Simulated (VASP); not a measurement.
GaAs (zinc blende): the PBEsol highest Γ mode (no LO-TO splitting) against the volume, with the cell scaled uniformly; PBEsol's own equilibrium is at 22.629 Å³/atom. VASP (PAW), 400 eV cut-off, 13×13×13 Γ-centred mesh, Gaussian smearing of 0.010 eV, potentials Ga_d As.  Fit ln ω as a straight line in ln V.

| V (Å³/atom) | ln(ω/cm⁻¹) |
|---|---|
| 19.913 | 5.7283 |
| 20.592 | 5.6883 |
| 21.271 | 5.6490 |
| 21.95 | 5.6114 |
| 22.629 | 5.5733 |

Task: Fit the rows as the text says and predict the value at 23.308.

Result: The slope is -1.21, a mode Grüneisen parameter of 1.21. The line misses the rows by up to 0.0006 and gives 5.5381 at 23.308. The run gave 5.5391, +0.0010 from the line.

Left out are failed runs and those whose mesh is unfit for this quantity.

The compound is GaAs in the zinc blende structure.
